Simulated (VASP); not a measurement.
Calculation: LDA (Ceperley-Alder, Perdew-Zunger), VASP's LDA PAW potentials (set 64) (plane waves; VASP).

VASP input:

INCAR:
```
# general
SYSTEM   =  Mg2Si
PREC     =  Accurate
ENCUT    =  400
LREAL    =  .FALSE.
LASPH    =  .TRUE.
NBANDS   =  24

# electronic loop
EDIFF    =  1E-7
NELM     =  100
ALGO     =  Normal

# smearing
ISMEAR   =  0
SIGMA    =  0.01

# output
LWAVE    =  .FALSE.
LCHARG   =  .FALSE.
NEDOS    =  1001

# other
LOPTICS  =  .TRUE.
CSHIFT   =  0.1
```

**POSCAR**
```
Mg2Si
6.2503350
  0.0000000000   0.4999999739   0.4999999739
  0.4999999739   0.0000000000   0.4999999739
  0.4999999739   0.4999999739   0.0000000000
Mg Si
2 1
Cartesian
  0.2499999870   0.2499999870   0.2499999870
  0.7499999609   0.7499999609   0.7499999609
  0.4999999739   0.9999999479   0.4999999739
```

**KPOINTS**
```
K-points
0
Gamma
14 14 14
```

POTCAR, in this order: Mg Si (LDA.64 set). Program: vasp_std.

The run wrote:

**OSZICAR**
```
       N       E                     dE             d eps       ncg     rms          rms(c)
DAV:   1     0.357499522963E+01    0.35750E+01   -0.21163E+03  4992   0.195E+02
DAV:   2    -0.103605802251E+02   -0.13936E+02   -0.13355E+02  6312   0.463E+01
DAV:   3    -0.107472582473E+02   -0.38668E+00   -0.38474E+00  6576   0.540E+00
DAV:   4    -0.107490113374E+02   -0.17531E-02   -0.17530E-02  5680   0.436E-01
DAV:   5    -0.107490229306E+02   -0.11593E-04   -0.11593E-04  6504   0.346E-02    0.366E+00
DAV:   6    -0.102173571047E+02    0.53167E+00   -0.63818E-01  6168   0.160E+00    0.203E+00
DAV:   7    -0.101382841805E+02    0.79073E-01   -0.22251E-01  6352   0.987E-01    0.882E-01
DAV:   8    -0.101336613865E+02    0.46228E-02   -0.90628E-03  5528   0.264E-01    0.178E-01
DAV:   9    -0.101335830769E+02    0.78310E-04   -0.17149E-04  6440   0.358E-02    0.125E-01
DAV:  10    -0.101335851859E+02   -0.21090E-05   -0.89133E-05  6112   0.207E-02    0.823E-02
DAV:  11    -0.101335779820E+02    0.72039E-05   -0.10325E-05  5960   0.801E-03    0.193E-02
DAV:  12    -0.101335778314E+02    0.15056E-06   -0.76628E-07  6328   0.211E-03    0.780E-03
DAV:  13    -0.101335778242E+02    0.72096E-08   -0.43285E-08  3960   0.538E-04
   1 F= -.10133578E+02 E0= -.10133578E+02  d E =-.279876E-11
 imaginary and real dielectric function
```

### OUTCAR
```
------------------------ aborting loop because EDIFF is reached ----------------------------------------
  FORCE on cell =-STRESS in cart. coord.  units (eV):
  Direction    XX          YY          ZZ          XY          YZ          ZX
  --------------------------------------------------------------------------------------
  Total        0.0027797      0.0027797      0.0027797     -0.0000000      0.0000000     -0.0000000
  in kB        0.0729560      0.0729560      0.0729560     -0.0000000      0.0000000     -0.0000000
  external PRESSURE =       0.0729560 kB  Pullay stress =       0.0000000 kB
  volume of cell :       61.04
      direct lattice vectors                 reciprocal lattice vectors
     0.000000000  3.125167337  3.125167337    -0.159991433  0.159991433  0.159991433
     3.125167337  0.000000000  3.125167337     0.159991433 -0.159991433  0.159991433
     3.125167337  3.125167337  0.000000000     0.159991433  0.159991433 -0.159991433
  FREE ENERGIE OF THE ION-ELECTRON SYSTEM (eV)
  ---------------------------------------------------
  free  energy   TOTEN  =       -10.1335778242 eV

  energy  without entropy=      -10.1335778242  energy(sigma->0) =      -10.13357782

 plasma frequency squared (from intraband transitions) (eV^2)
  --------------------------------------------------------------------------------------
       0.000      -0.000      -0.000
      -0.000       0.000       0.000
      -0.000      -0.000       0.000

 plasma frequency squared (from interband transitions, int dw w eps(2)(w)) (eV^2)
  --------------------------------------------------------------------------------------
     166.304       0.000       0.000      -0.000      -0.000      -0.000
       0.000       0.000     166.304       0.000       0.000      -0.000
      -0.000       0.000       0.000       0.000     166.304       0.000
```
(Selected blocks of OUTCAR.)

The compound is Mg2Si in the antifluorite structure. It was relaxed first.
